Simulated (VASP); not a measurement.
# LiAlH4 (P4/mmm) in VASP: notebook, part 2 of 3

VASP 6.6.1. Earlier steps stand in the parts before.

## (3) Relaxation of cell and atoms, PBE

This run uses another cell than the first one, of 10.65 Å³/atom.

Input file INCAR:

```
SYSTEM = LiAlH4
PREC = Accurate
ENCUT = 600
EDIFF = 1E-6
ISMEAR = 0
SIGMA = 0.02
LREAL = .FALSE.
LASPH = .TRUE.
NELM = 100
ALGO = Normal
ISIF = 3
LWAVE = .FALSE.
LCHARG = .FALSE.
GGA = PE
IBRION = 2
NSW = 100
EDIFFG = -0.01
```

Input file KPOINTS:

```
Automatic mesh
0
G
  8 8 6
  0 0 0
```

Input file POSCAR:

```
LiAlH4
1.0
    3.3267753831      0.0000000000      0.0000000000
    0.0000000000      3.3267753831      0.0000000000
    0.0000000000      0.0000000000      5.7763450504
Li Al H
1 1 4
Direct
    0.5000000000      0.5000000000      0.5000000000
    0.0000000000      0.0000000000      0.0000000000
    0.0000000000      0.0000000000      0.6971748968
    0.5000000000      0.0000000000      0.0000000000
    0.0000000000      0.5000000000      0.0000000000
    0.0000000000      0.0000000000      0.3028251032
```

Potentials or basis: VASP PAW PBE potentials, release 64 (Li_sv, Al, H).

The run is started by

```
$ cat potpaw_PBE.64/Li_sv/POTCAR potpaw_PBE.64/Al/POTCAR potpaw_PBE.64/H/POTCAR > POTCAR
$ mpirun -np 1 vasp_std > vasp.out
```

OUTCAR:

```text
SYSTEM = LiAlH4
   PREC = Accurate
   ENCUT = 600
   EDIFF = 1E-6
   ISMEAR = 0
   LREAL = .FALSE.
   LASPH = .TRUE.
   NELM = 100
   ISIF = 3
   GGA = PE
   IBRION = 2
   NSW = 100
   EDIFFG = -0.01

 ion  position               nearest neighbor table
   1  0.500  0.500  0.500-
   2  0.000  0.000  0.000-   4 1.66   5 1.66   5 1.66   4 1.66   3 1.75   6 1.75
   3  0.000  0.000  0.697-   2 1.75
   4  0.500  0.000  0.000-   2 1.66   2 1.66
   5  0.000  0.500  0.000-   2 1.66   2 1.66
   6  0.000  0.000  0.303-   2 1.75

  LATTYP: Found a simple tetragonal cell.
 ALAT       =     3.3267753831
 C/A-ratio  =     1.7363195242

  Lattice vectors:

 A1 = (   3.3267753831,   0.0000000000,   0.0000000000)
 A2 = (   0.0000000000,   3.3267753831,   0.0000000000)
 A3 = (   0.0000000000,   0.0000000000,   5.7763450504)

Analysis of symmetry for initial positions (statically):
=====================================================================
 Subroutine PRICEL returns:
 Original cell was already a primitive cell.

 Routine SETGRP: Setting up the symmetry group for a
 simple tetragonal supercell.

 Subroutine GETGRP returns: Found 16 space group operations
 (whereof 16 operations were pure point group operations)
 out of a pool of 16 trial point group operations.

The static configuration has the point symmetry D_4h.

Analysis of symmetry for dynamics (positions and initial velocities):
=====================================================================
 Subroutine PRICEL returns:
 Original cell was already a primitive cell.

 Routine SETGRP: Setting up the symmetry group for a
 simple tetragonal supercell.

 Subroutine GETGRP returns: Found 16 space group operations
 (whereof 16 operations were pure point group operations)
 out of a pool of 16 trial point group operations.

The dynamic configuration has the point symmetry D_4h.

 Subroutine INISYM returns: Found 16 space group operations
 (whereof 16 operations are pure point group operations),
 and found     1 'primitive' translations

----------------------------------------------------------------------------------------

                                     Primitive cell

  volume of cell :      63.9293

  direct lattice vectors                    reciprocal lattice vectors
     3.326775383  0.000000000  0.000000000     0.300591379  0.000000000  0.000000000
     0.000000000  3.326775383  0.000000000     0.000000000  0.300591379  0.000000000
     0.000000000  0.000000000  5.776345050     0.000000000  0.000000000  0.173119852

  length of vectors
     3.326775383  3.326775383  5.776345050     0.300591379  0.300591379  0.173119852

  position of ions in fractional coordinates (direct lattice)
     0.500000000  0.500000000  0.500000000
[... 136 lines left out ...]
  free energy    TOTEN  =       -19.16630296 eV

  energy without entropy =      -19.16630296  energy(sigma->0) =      -19.16630296

------------------------ aborting loop because EDIFF is reached ----------------------------------------

  FORCE on cell =-STRESS in cart. coord.  units (eV):
  Direction    XX          YY          ZZ          XY          YZ          ZX
  --------------------------------------------------------------------------------------
  -------------------------------------------------------------------------------------
  Total       -0.0925151     -0.0925151     -0.0508321      0.0000000      0.0000000      0.0000000
  in kB       -2.3185867     -2.3185867     -1.2739383      0.0000000      0.0000000      0.0000000
  external PRESSURE =      -1.9703706 kB  Pullay stress =       0.0000000 kB

 VOLUME and BASIS-vectors are now :
 -----------------------------------------------------------------------------
  energy-cutoff  :      600.00
  volume of cell :       63.93
      direct lattice vectors                 reciprocal lattice vectors
     3.326775383  0.000000000  0.000000000     0.300591379  0.000000000  0.000000000
     0.000000000  3.326775383  0.000000000     0.000000000  0.300591379  0.000000000
     0.000000000  0.000000000  5.776345050     0.000000000  0.000000000  0.173119852

 POSITION                                       TOTAL-FORCE (eV/Angst)
 -----------------------------------------------------------------------------------
      1.66339      1.66339      2.88817         0.000000      0.000000      0.000000
      0.00000      0.00000      0.00000         0.000000      0.000000      0.000000
      0.00000      0.00000      4.02712         0.000000      0.000000     -0.000494
      1.66339      0.00000      0.00000         0.000000      0.000000      0.000000
      0.00000      1.66339      0.00000         0.000000      0.000000      0.000000
      0.00000      0.00000      1.74922         0.000000     -0.000000      0.000494
 -----------------------------------------------------------------------------------
    total drift:                                0.000000      0.000000      0.000000

  FREE ENERGIE OF THE ION-ELECTRON SYSTEM (eV)
  ---------------------------------------------------
  free  energy   TOTEN  =       -19.1663029554 eV

  energy  without entropy=      -19.1663029554  energy(sigma->0) =      -19.16630296

--------------------------------------- Ionic step        2  -------------------------------------------

 number of electron       9.9999987 magnetization

 Free energy of the ion-electron system (eV)
  ---------------------------------------------------
  ext. energy  EPLUGINS =         0.00000000
  ---------------------------------------------------
  free energy    TOTEN  =       -19.16643012 eV

  energy without entropy =      -19.16643012  energy(sigma->0) =      -19.16643012

 E-fermi :   1.2183     XC(G=0):  -7.6602

 val. band max:        0.9782861482   @ k =   0.5000   0.0000   0.5000
 cond. band min:       2.8235327719   @ k =   0.5000   0.0000   0.5000
 fundamental gap:      1.8452466237
 Fermi energy:         1.2183358436

 k-point     1 :       0.0000    0.0000    0.0000
  band No.  band energies     occupation
      1     -46.6402      2.00000
      2      -7.9581      2.00000
      3      -2.6402      2.00000
      4      -2.0406      2.00000
      5       0.1625      2.00000
      6       6.4040      0.00000
      7       6.5956      0.00000
      8       6.5956      0.00000
      9       8.6066      0.00000
[... 265 lines left out ...]
 k-point    24 :       0.5000    0.1250    0.1667
  band No.  band energies     occupation
      1     -46.6379      2.00000
      2      -5.5772      2.00000
      3      -3.9910      2.00000
      4      -2.0062      2.00000
      5      -0.2279      2.00000
      6       3.6152      0.00000
      7       5.2071      0.00000
      8       5.3532      0.00000
      9       8.7864      0.00000

 [... further k-points ...]

------------------------ aborting loop because EDIFF is reached ----------------------------------------

  FORCE on cell =-STRESS in cart. coord.  units (eV):
  Direction    XX          YY          ZZ          XY          YZ          ZX
  --------------------------------------------------------------------------------------
  -------------------------------------------------------------------------------------
  Total       -0.0574825     -0.0574825     -0.0247515      0.0000000      0.0000000      0.0000000
  in kB       -1.4433448     -1.4433448     -0.6214927      0.0000000      0.0000000      0.0000000
  external PRESSURE =      -1.1693941 kB  Pullay stress =       0.0000000 kB

 VOLUME and BASIS-vectors are now :
 -----------------------------------------------------------------------------
  energy-cutoff  :      600.00
  volume of cell :       63.81
      direct lattice vectors                 reciprocal lattice vectors
     3.324300719  0.000000000  0.000000000     0.300815144  0.000000000  0.000000000
     0.000000000  3.324300719  0.000000000     0.000000000  0.300815144  0.000000000
     0.000000000  0.000000000  5.773984186     0.000000000 -0.000000000  0.173190637

 POSITION                                       TOTAL-FORCE (eV/Angst)
 -----------------------------------------------------------------------------------
      1.66215      1.66215      2.88699         0.000000      0.000000      0.000000
      0.00000      0.00000      0.00000         0.000000      0.000000      0.000000
      0.00000      0.00000      4.02545        -0.000000     -0.000000     -0.005640
      1.66215      0.00000      0.00000         0.000000      0.000000      0.000000
      0.00000      1.66215      0.00000         0.000000      0.000000      0.000000
      0.00000      3.32430      1.74853         0.000000     -0.000000      0.005640
 -----------------------------------------------------------------------------------
    total drift:                                0.000000      0.000000      0.000000

  FREE ENERGIE OF THE ION-ELECTRON SYSTEM (eV)
  ---------------------------------------------------
  free  energy   TOTEN  =       -19.1664301248 eV

  energy  without entropy=      -19.1664301248  energy(sigma->0) =      -19.16643012

 reached required accuracy - stopping structural energy minimisation
```

Run time: 28 s. Hardware: 1 thread of AMD EPYC 9R45 (Zen 5), shared host; peak memory 0.18 GiB.

Results:

```
Free energy                           : -19.1664 eV
Relaxed volume                        : 10.63 Å³/atom
Relaxed cell                          : a = 3.324 Å, b = 3.324 Å, c = 5.774 Å, α = 90.00°, β = 90.00°, γ = 90.00°
Space group after relaxing (to 0.1 Å) : P4/mmm (No. 123)
Energy gained by relaxing             : 0.0 meV/atom
Ionic steps                           : 2
Pressure after relaxing               : -0.1 GPa
Largest force after relaxing          : 0.006 eV/Å
Band gap on the k mesh                : 1.85 eV
```

Forces on the atoms (eV/Å):
```
Li   0.000  0.000  0.000
Al   0.000  0.000  0.000
H    0.000  0.000 -0.006
H    0.000  0.000  0.000
H    0.000  0.000  0.000
H    0.000  0.000  0.006
```

The path:
| step | energy change (eV) | largest force (eV/Å) | pressure (GPa) | volume (Å³) |
| --- | --- | --- | --- | --- |
| 1 | 0.0000 | 0.0005 | -0.20 | 63.93 |
| 2 | -0.0001 | 0.0056 | -0.12 | 63.81 |

Final structure:
```xyz
6
Lattice="3.3243 0.0000 0.0000 0.0000 3.3243 0.0000 0.0000 0.0000 5.7740" Properties=species:S:1:pos:R:3 pbc="T T T"
Li    1.6622    1.6622    2.8870
Al    0.0000    0.0000    0.0000
H     0.0000    0.0000    4.0255
H     1.6622    0.0000    0.0000
H     0.0000    1.6622    0.0000
H     0.0000    3.3243    1.7485
```

Caveat: the cutoff is under 1.25 times the usual one of these potentials, so pressure, stress and relaxed cells hold a basis-set (Pulay) error. A k mesh can miss the band edges.

(Part 2 of 3 ends here.)
